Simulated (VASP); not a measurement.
# TiRe (Fm-3m) in VASP: further runs

Runs on TiRe. Level: PBEsol. Tasks: relaxation of cell and atoms.

Program: VASP 6.6.1. These are calculated values, not measurements. Logs are shortened: lines on timing, memory, paths and dates and some standing lists are left out, and cuts for length are marked.

## 1. The cell of the first run

Symmetry: Fm-3m, No. 225, cubic system. The conventional cell has a = 5.070 Å, b = 5.070 Å, c = 5.070 Å, α = 90.00°, β = 90.00°, γ = 90.00°. Ti (site symmetry m-3m) has 6 Re at 2.54 Å within 3.3 Å. Within 3.3 Å of Re (site symmetry m-3m) lie 6 Ti at 2.54 Å.

## 2. Relaxation of cell and atoms, PBEsol, target pressure 30 GPa, at which the enthalpy is minimised

The input, INCAR:

```
SYSTEM = TiRe
PREC     = Accurate       ! precision mode
ENCUT    = 600            ! plane-wave cutoff, eV
EDIFF    = 1E-7           ! SCF threshold, eV
ISMEAR   = 1              ! smearing method
SIGMA    = 0.05           ! smearing width, eV
LREAL    = .False.        ! projectors in reciprocal space
LASPH    = .True.         ! aspherical terms in the spheres
NELM     = 120            ! most SCF steps
ALGO     = Normal         ! electronic algorithm
ISIF     = 3              ! what is computed and relaxed
LWAVE    = .False.        ! write WAVECAR
LCHARG   = .False.        ! write CHGCAR
GGA      = PS             ! functional
IBRION   = 2              ! ionic algorithm
NSW      = 80             ! ionic steps
EDIFFG   = -0.03          ! ionic threshold
PSTRESS  = 300.0        
GGA_COMPAT= .False.      
NELMIN   = 4
```

The input, KPOINTS:

```
Automatic mesh
0
Gamma
  6 6 6
  0 0 0
```

The input, POSCAR:

```
TiRe
1.0
    0.0000000000      2.5350000000      2.5350000000
    2.5350000000      0.0000000000      2.5350000000
    2.5350000000      2.5350000000      0.0000000000
Ti Re
1 1
Direct
    0.0000000000      0.0000000000      0.0000000000
    0.5000000000      0.5000000000      0.5000000000
```

Potentials or basis: VASP PAW PBE potentials, release 64 (Ti_sv, Re).

On the command line:

```console
$ cat potpaw_PBE.64/Ti_sv/POTCAR potpaw_PBE.64/Re/POTCAR > POTCAR
$ mpirun -np 1 vasp_std > vasp.out
```

OUTCAR:

```text
SYSTEM = TiRe
   PREC = Accurate
   ENCUT = 600
   EDIFF = 1E-7
   ISMEAR = 1
   LREAL = .False.
   LASPH = .True.
   NELM = 120
   ISIF = 3
   GGA = PS
   IBRION = 2
   NSW = 80
   EDIFFG = -0.03
   PSTRESS = 300.0
   NELMIN = 4

 ion  position               nearest neighbor table
   1  0.000  0.000  0.000-   2 2.54   2 2.54   2 2.54   2 2.54   2 2.54   2 2.54
   2  0.500  0.500  0.500-   1 2.54   1 2.54   1 2.54   1 2.54   1 2.54   1 2.54

  LATTYP: Found a face centered cubic cell.
 ALAT       =     5.0700000000

  Lattice vectors:

 A1 = (   0.0000000000,   2.5350000000,   2.5350000000)
 A2 = (   2.5350000000,   0.0000000000,   2.5350000000)
 A3 = (   2.5350000000,   2.5350000000,   0.0000000000)

Analysis of symmetry for initial positions (statically):
=====================================================================
 Subroutine PRICEL returns:
 Original cell was already a primitive cell.

 Routine SETGRP: Setting up the symmetry group for a
 face centered cubic supercell.

 Subroutine GETGRP returns: Found 48 space group operations
 (whereof 48 operations were pure point group operations)
 out of a pool of 48 trial point group operations.

The static configuration has the point symmetry O_h .

Analysis of symmetry for dynamics (positions and initial velocities):
=====================================================================
 Subroutine PRICEL returns:
 Original cell was already a primitive cell.

 Routine SETGRP: Setting up the symmetry group for a
 face centered cubic supercell.

 Subroutine GETGRP returns: Found 48 space group operations
 (whereof 48 operations were pure point group operations)
 out of a pool of 48 trial point group operations.

The dynamic configuration has the point symmetry O_h .

 Subroutine INISYM returns: Found 48 space group operations
 (whereof 48 operations are pure point group operations),
 and found     1 'primitive' translations

----------------------------------------------------------------------------------------

                                     Primitive cell

  volume of cell :      32.5810

  direct lattice vectors                    reciprocal lattice vectors
     0.000000000  2.535000000  2.535000000    -0.197238659  0.197238659  0.197238659
     2.535000000  0.000000000  2.535000000     0.197238659 -0.197238659  0.197238659
     2.535000000  2.535000000  0.000000000     0.197238659  0.197238659 -0.197238659

  length of vectors
     3.585031381  3.585031381  3.585031381     0.341627378  0.341627378  0.341627378

  position of ions in fractional coordinates (direct lattice)
[... 84 lines left out ...]
   EFERMI =   0.00;   METHOD = LEGACY
   ISMEAR =     1;   SIGMA  =   0.05  broadening in eV -4-tet -1-fermi 0-gaus
   EFERMI_NEDOS =   21; number of points for ismear=-14 and -15
   IALGO  =     38    algorithm
   IMIX   =      4    mixing-type and parameters
     AMIX     =   0.40;   BMIX     =  1.00
     AMIX_MAG =   1.60;   BMIX_MAG =  1.00
  volume/ion in A,a.u.               =      16.29       109.93
  Fermi-wavevector in a.u.,A,eV,Ry     =   1.367744  2.584661 25.452731  1.870723
  Thomas-Fermi vector in A             =   2.493769
   LORBIT       =      0    0 simple, 1 ext, 2 COOP (PROOUT), +10 PAW based schemes
   GGA     = PS    functional components
   LHFCALC =     F    Hartree Fock is set to
   AEXX    =    0.0000 exact exchange contribution
   IVDW    =     0    specifies the selected vdW correction
   LEPSILON=     F    determine dielectric tensor
   LRPA    =     F    only Hartree local field effects (RPA)
 conjugate gradient relaxation of ions
 non-spin polarized calculation
 Methfessel and Paxton  Order N= 1 SIGMA  =   0.05
  energy-cutoff  :      600.00
  volume of cell :       32.58
 maximum number of plane-waves:      1106
 NGX is ok and might be reduce to    30
   NGX = 15   NGY = 15   NGZ = 15

--------------------------------------- Ionic step        1  -------------------------------------------

 number of electron      19.0000001 magnetization

 Free energy of the ion-electron system (eV)
  ---------------------------------------------------
  ext. energy  EPLUGINS =         0.00000000
  ---------------------------------------------------
  free energy    TOTEN  =       -20.06493127 eV

  energy without entropy =      -20.06292395  energy(sigma->0) =      -20.06426216

------------------------ aborting loop because EDIFF is reached ----------------------------------------

  FORCE on cell =-STRESS in cart. coord.  units (eV):
  Direction    XX          YY          ZZ          XY          YZ          ZX
  --------------------------------------------------------------------------------------
  -------------------------------------------------------------------------------------
  Total        0.6269242      0.6269242      0.6269242     -0.0000000      0.0000000     -0.0000000
  in kB       30.8291651     30.8291651     30.8291651     -0.0000000      0.0000000     -0.0000000
  external PRESSURE =    -269.1708349 kB  Pullay stress =     300.0000000 kB
[... 25 lines left out ...]
--------------------------------------- Ionic step        2  -------------------------------------------

 number of electron      19.0000001 magnetization

 E-fermi :  13.0001     XC(G=0): -14.8508

 val. band max:       12.9951687662   @ k =   0.5000   0.3333   0.1667
 cond. band min:      13.3504555234   @ k =  -0.3333   0.3333   0.1667
 fundamental gap:      0.3552867571
 Fermi energy:        13.0001190923

 k-point     1 :       0.0000    0.0000    0.0000
  band No.  band energies     occupation
      1     -42.5002      2.00000
      2     -18.8492      2.00000
      3     -18.8492      2.00000
      4     -18.8492      2.00000
      5       4.0650      2.00000
      6       7.1474      2.00000
      7       7.1474      2.00000
      8       7.1474      2.00000
      9       7.2863      2.00000
     10       7.2863      2.00000
     11      20.2459      0.00000
     12      20.2459      0.00000
     13      20.2459      0.00000
[... 351 lines left out ...]
--------------------------------------- Ionic step        5  -------------------------------------------

 number of electron      19.0000002 magnetization

 Free energy of the ion-electron system (eV)
  ---------------------------------------------------
  ext. energy  EPLUGINS =         0.00000000
  ---------------------------------------------------
  free energy    TOTEN  =       -19.73706227 eV

  energy without entropy =      -19.73614975  energy(sigma->0) =      -19.73675809

 E-fermi :   8.5815     XC(G=0): -13.0962

 val. band max:        8.5775528230   @ k =   0.5000   0.3333   0.1667
 cond. band min:       8.6429141411   @ k =   0.5000   0.5000   0.0000
 fundamental gap:      0.0653613181
 Fermi energy:         8.5814895925

 k-point     1 :       0.0000    0.0000    0.0000
  band No.  band energies     occupation
      1     -47.0968      2.00000
      2     -23.4774      2.00000
      3     -23.4774      2.00000
      4     -23.4774      2.00000
      5       0.8531      2.00000
      6       4.9373      2.00000
      7       4.9373      2.00000
      8       5.0736      2.00000
      9       5.0736      2.00000
     10       5.0736      2.00000
     11      13.7999      0.00000
     12      13.7999      0.00000
     13      13.7999      0.00000
[... 271 lines left out ...]
  energy  without entropy=      -19.7361497473  energy(sigma->0) =      -19.73675809

  enthalpy is  TOTEN    =       -14.2786290487 eV   P V=        5.4584332174

 reached required accuracy - stopping structural energy minimisation
```

It took 40 s on 1 thread of Intel Xeon 6975P-C (Granite Rapids), shared host; peak memory 0.18 GiB.

Results:

| Property | Result |
| --- | --- |
| Free energy | -19.7371 eV |
| Relaxed volume | 14.58 Å³/atom |
| Relaxed cell | a = 3.455 Å, b = 3.455 Å, c = 3.455 Å, α = 60.00°, β = 60.00°, γ = 60.00° |
| Space group after relaxing (to 0.1 Å) | Fm-3m (No. 225) |
| Energy change on relaxing (the run minimises the enthalpy) | +163.9 meV/atom |
| Ionic steps | 5 |
| Pressure after relaxing | 30.0 GPa |
| Band gap on the k mesh | zero (an odd number of electrons rules out a gap without spin polarisation) |

Step by step:
| step | energy change (eV) | largest force (eV/Å) | pressure (GPa) | volume (Å³) |
| --- | --- | --- | --- | --- |
| 1 | 0.0000 | 0.0000 | 3.08 | 32.58 |
| 2 | 4.9214 | 0.0000 | 192.48 | 21.30 |
| 3 | 0.2563 | 0.0000 | 25.95 | 29.56 |
| 4 | 0.3086 | 0.0000 | 28.94 | 29.26 |
| 5 | 0.3279 | 0.0000 | 29.99 | 29.15 |

Final structure:
```yaml
crystal:
  lattice:
    - [0.00000, 2.44273, 2.44273]
    - [2.44273, 0.00000, 2.44273]
    - [2.44273, 2.44273, 0.00000]
  atoms:
    - { symbol: Ti, position: [0.00000, 0.00000, 0.00000] }
    - { symbol: Re, position: [0.50000, 0.50000, 0.50000] }
```

Caveat: the cell is relaxed towards a set pressure, so the run minimises the enthalpy, not the energy; the PAW data sets were made with another functional, which shifts forces and pressure a little; spin-orbit coupling is left out, which moves the levels of the heavy elements.

## 3. Relaxation of cell and atoms, PBEsol, target pressure 45 GPa, at which the enthalpy is minimised

The input, INCAR:

```
SYSTEM = TiRe
ALGO     = Normal         ! electronic algorithm
EDIFF    = 1E-7           ! SCF threshold, eV
EDIFFG   = -0.03          ! ionic threshold
ENCUT    = 600            ! plane-wave cutoff, eV
GGA      = PS             ! functional
GGA_COMPAT= .False.      
IBRION   = 2              ! ionic algorithm
ISIF     = 3              ! what is computed and relaxed
ISMEAR   = 1              ! smearing method
LASPH    = .True.         ! aspherical terms in the spheres
LCHARG   = .False.        ! write CHGCAR
LREAL    = .False.        ! projectors in reciprocal space
LWAVE    = .False.        ! write WAVECAR
NELM     = 120            ! most SCF steps
NELMIN   = 4            
NSW      = 80             ! ionic steps
PREC     = Accurate       ! precision mode
PSTRESS  = 450.0        
SIGMA    = 0.05           ! smearing width, eV
```

The input, KPOINTS:

```
k-points
0
Gamma
  6 6 6
  0 0 0
```

POSCAR is that of step 2.

Potentials or basis: VASP PAW PBE potentials, release 64 (Ti_sv, Re).

On the command line:

```console
$ cat potpaw_PBE.64/Ti_sv/POTCAR potpaw_PBE.64/Re/POTCAR > POTCAR
$ mpirun -np 1 vasp_std > vasp.out
```

It took 45 s on 1 thread of Intel Xeon 6975P-C (Granite Rapids), shared host; peak memory 0.18 GiB.

It converged, with:

- Free energy: -19.4317 eV
- Relaxed volume: 13.92 Å³/atom
- Relaxed cell: a = 3.402 Å, b = 3.402 Å, c = 3.402 Å, α = 60.00°, β = 60.00°, γ = 60.00°
- Space group after relaxing (to 0.1 Å): Fm-3m (No. 225)
- Energy change on relaxing (the run minimises the enthalpy): +316.6 meV/atom
- Ionic steps: 5
- Pressure after relaxing: 45.1 GPa
- Band gap on the k mesh: zero (an odd number of electrons rules out a gap without spin polarisation)

The path:
```tsv
step	energy change (eV)	largest force (eV/Å)	pressure (GPa)	volume (Å³)
1	0.0000	0.0000	3.08	32.58
2	15.2369	0.0000	522.80	16.33
3	0.3933	0.0000	33.49	28.82
4	0.5323	0.0000	40.39	28.22
5	0.6332	0.0000	45.13	27.84
```

Final structure:
```
CELL_PARAMETERS angstrom
0.00000 2.40550 2.40550
2.40550 0.00000 2.40550
2.40550 2.40550 0.00000
ATOMIC_POSITIONS crystal
Ti 0.00000 0.00000 0.00000
Re 0.50000 0.50000 0.50000
```

Levels at points of the mesh, in eV from the Fermi level:
| k point | band 7 | band 8 | band 9 | band 10 | band 11 | band 12 | band 13 |
| --- | --- | --- | --- | --- | --- | --- | --- |
| (0.00, 0.00, 0.00) | -3.90 | -3.79 | -3.79 | -3.79 | 5.49 | 5.49 | 5.49 |
| (0.50, 0.00, 0.00) | -1.39 | -1.39 | 0.69 | 0.69 | 0.82 | 0.82 | 2.44 |
| (0.50, 0.50, 0.00) | -2.75 | -1.66 | 0.11 | 1.20 | 1.20 | 2.98 | 2.98 |

Caveat: the cell is relaxed towards a set pressure, so the run minimises the enthalpy, not the energy; the PAW data sets were made with another functional, which shifts forces and pressure a little; spin-orbit coupling is left out, which moves the levels of the heavy elements.

The gap in the log of VASP goes by the Fermi energy; the results here count the filled bands.